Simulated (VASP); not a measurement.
These are PBE GGA, VASP's PBE PAW potentials (set 64) (plane waves; VASP) values and carry that method's errors.

A VASP calculation is set up with these files.

### INCAR
```
# general
SYSTEM  = Tb
PREC    = Accurate
ENCUT   = 300
LREAL   = .FALSE.
LASPH   = .TRUE.   # aspherical one-centre terms

# electronic loop
EDIFF   = 1E-6
NELM    = 100   # most electronic steps
ALGO    = Normal
LMAXMIX = 6   # l cut-off of mixed one-centre charges

# smearing
ISMEAR  = -1
SIGMA   = 0.1   # width (eV)

# functional
GGA     = PE   # PBE

# spin
ISPIN   = 2   # spin-polarised
MAGMOM  = 2*6.0

# ions
ISIF    = 2

# output
LWAVE   = .FALSE.
LCHARG  = .FALSE.
LORBIT  = 11   # lm-projected
```

File KPOINTS:
```
Automatic mesh
0
Gamma
8 8 4
0 0 0
```

**POSCAR**
```
Tb
3.60
  0.5000000000  -0.8660252778   0.0000000000
  0.5000000000   0.8660252778   0.0000000000
  0.0000000000   0.0000000000   1.5805555556
Tb
2
Cartesian
  0.5000000000   0.2886756699   0.3951388889
  0.5000000000  -0.2886756699   1.1854166667
```

POTCAR, in this order: Tb (PBE.64 set). Program: vasp_std.

Task: Predict the energy per atom (σ→0), cell moment, band gap (on the k-mesh).

Result: 
```yaml
energy per atom (σ→0): -9.454 eV/atom
cell_moment: 11.96 μB
band gap (on the k-mesh): none (metal, semimetal or under 0.01 eV)
```

OSZICAR:
```
...
DAV:  26    -0.191032129970E+02   -0.32262E-05   -0.61982E-05  6259   0.790E-02    0.125E-01
DAV:  27    -0.191031968763E+02    0.16121E-04   -0.14703E-05  4364   0.352E-02    0.766E-02
DAV:  28    -0.191032019611E+02   -0.50848E-05   -0.25005E-06  3022   0.194E-02    0.697E-02
DAV:  29    -0.191032035825E+02   -0.16214E-05   -0.36149E-06  3125   0.381E-02    0.319E-02
DAV:  30    -0.191032078160E+02   -0.42335E-05   -0.74676E-06  3580   0.358E-02    0.109E-02
DAV:  31    -0.191032096826E+02   -0.18666E-05   -0.19819E-06  2786   0.135E-02    0.898E-03
DAV:  32    -0.191032098520E+02   -0.16939E-06   -0.62829E-07  1862   0.111E-02
   1 F= -.19103210E+02 E0= -.18908826E+02  d E =-.388768E+00  mag=    11.9626
```

The structure is a typed Tb crystal (P6_3/mmc). The cell was not relaxed at this level. The run is ferromagnetic, with the 4f electrons in the valence and no U or spin–orbit coupling: partly filled 4f bands lie at the Fermi level, and the moment is the spin part only. The smearing's entropy term is large (0.39 eV per cell), so the σ→0 energy is a rough extrapolation that depends on SIGMA.
